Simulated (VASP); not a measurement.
Method: PBEsol GGA, VASP's PBE PAW potentials (set 64) (plane waves; VASP).

VASP input:

File POSCAR:
```
GeS2
1
    5.8575054738     0.0000000000     0.4077345613
    0.0000000000     6.4904687758     0.0000000000
   -0.6174252792     0.0000000000     8.4653312613
Ge S
4 8
Direct
  0.2498606872   0.0006637495   0.0001170122
  0.7501393128   0.5006637495   0.4998829878
  0.7501393128   0.9993362505   0.9998829878
  0.2498606872   0.4993362505   0.5001170122
  0.9987899212   0.3087675599   0.3661584623
  0.0012100788   0.8087675599   0.1338415377
  0.0012100788   0.6912324401   0.6338415377
  0.9987899212   0.1912324401   0.8661584623
  0.4986167118   0.6879767996   0.3637551818
  0.5013832882   0.1879767996   0.1362448182
  0.5013832882   0.3120232004   0.6362448182
  0.4986167118   0.8120232004   0.8637551818
```

### INCAR
```
SYSTEM  =  GeS2
PREC  =  Accurate; ENCUT  =  400; LREAL  =  .FALSE.
LASPH  =  .TRUE.; ICHARG  =  11
EDIFF  =  1E-7; NELM  =  100; ALGO  =  Normal
LMAXMIX  =  4
ISMEAR  =  0; SIGMA  =  0.05
GGA  =  PS
LWAVE  =  .FALSE.; LCHARG  =  .FALSE.; LORBIT  =  11
```

**KPOINTS**
```
k-points along high-symmetry lines
9
Line-mode
Reciprocal
  0.000000   0.000000   0.000000 ! GAMMA
  0.000000   0.500000   0.000000 ! Z

  0.000000   0.500000   0.000000 ! Z
  0.000000   0.500000   0.500000 ! D

  0.000000   0.500000   0.500000 ! D
  0.000000   0.000000   0.500000 ! B

  0.000000   0.000000   0.500000 ! B
  0.000000   0.000000   0.000000 ! GAMMA

  0.000000   0.000000   0.000000 ! GAMMA
 -0.500000   0.000000   0.500000 ! A

 -0.500000   0.000000   0.500000 ! A
 -0.500000   0.500000   0.500000 ! E

 -0.500000   0.500000   0.500000 ! E
  0.000000   0.500000   0.000000 ! Z

  0.000000   0.500000   0.000000 ! Z
 -0.500000   0.500000   0.000000 ! C_2

 -0.500000   0.500000   0.000000 ! C_2
 -0.500000   0.000000   0.000000 ! Y_2

 -0.500000   0.000000   0.000000 ! Y_2
  0.000000   0.000000   0.000000 ! GAMMA
```

POTCAR, in this order: Ge_d S (PBE.64 set). Program: vasp_std. Read from the step before: CHGCAR.

Output of the run:

OSZICAR:
```
       N       E                     dE             d eps       ncg     rms          rms(c)
DAV:   1     0.117601497065E+04    0.11760E+04   -0.40344E+04 14716   0.255E+03
DAV:   2     0.177358952483E+03   -0.99866E+03   -0.96342E+03 11672   0.790E+02
DAV:   3    -0.403361617892E+02   -0.21770E+03   -0.21245E+03 12818   0.207E+02
DAV:   4    -0.579236771262E+02   -0.17588E+02   -0.17418E+02 13664   0.708E+01
DAV:   5    -0.585544604575E+02   -0.63078E+00   -0.62884E+00 14272   0.130E+01
DAV:   6    -0.585833546459E+02   -0.28894E-01   -0.28884E-01 15904   0.266E+00
DAV:   7    -0.585839675775E+02   -0.61293E-03   -0.61283E-03 16504   0.383E-01
DAV:   8    -0.585839845095E+02   -0.16932E-04   -0.16931E-04 15890   0.576E-02
DAV:   9    -0.585839852139E+02   -0.70443E-06   -0.70435E-06 16184   0.106E-02
DAV:  10    -0.585839852435E+02   -0.29615E-07   -0.29671E-07  9620   0.205E-03
   1 F= -.58583985E+02 E0= -.58583985E+02  d E =-.575586E-17
```

OUTCAR:
```
 val. band max:        1.3132585948   @ k =   0.0000   0.0000   0.0000

 cond. band min:       3.1015671735   @ k =   0.0000   0.0000   0.0000



 k-point     1 :       0.0000    0.0000    0.0000
  band No.  band energies     occupation
      1     -23.0788      2.00000
      2     -23.0786      2.00000
      3     -23.0754      2.00000
      4     -23.0753      2.00000
      5     -23.0749      2.00000
      6     -23.0746      2.00000
      7     -23.0351      2.00000
      8     -23.0347      2.00000
      9     -23.0217      2.00000
     10     -23.0212      2.00000
     11     -23.0089      2.00000
     12     -23.0089      2.00000
     13     -23.0087      2.00000
     14     -23.0085      2.00000
     15     -22.9889      2.00000
     16     -22.9888      2.00000
     17     -22.9830      2.00000
     18     -22.9829      2.00000
     19     -22.9416      2.00000
     20     -22.9415      2.00000
     21     -13.0417      2.00000
     22     -12.7708      2.00000
     23     -10.8821      2.00000
     24     -10.8483      2.00000
     25     -10.5322      2.00000
     26     -10.4831      2.00000
     27     -10.2926      2.00000
     28     -10.0588      2.00000
     29      -7.0683      2.00000
     30      -6.8673      2.00000
     31      -4.7962      2.00000
     32      -4.5579      2.00000
     33      -3.5487      2.00000
     34      -2.6328      2.00000
     35      -2.5025      2.00000
     36      -2.4426      2.00000
     37      -1.9556      2.00000
     38      -1.6333      2.00000
     39      -1.5679      2.00000
     40      -1.5151      2.00000
     41      -0.7255      2.00000
     42      -0.6720      2.00000
     43      -0.5703      2.00000
     44      -0.5197      2.00000
     45      -0.4053      2.00000
     46      -0.0722      2.00000
     47      -0.0601      2.00000
     48       0.3910      2.00000
     49       0.7211      2.00000
     50       0.8810      2.00000
     51       1.0859      2.00000
     52       1.3133      2.00000
...
```

The density is held fixed in this step, so its total energy and stress have no physical meaning.

The structure was generated: GeS2 was put into the baddeleyite type (P2_1/c), which need not be its known phase. It was relaxed first, which changed the volume by +63 %.
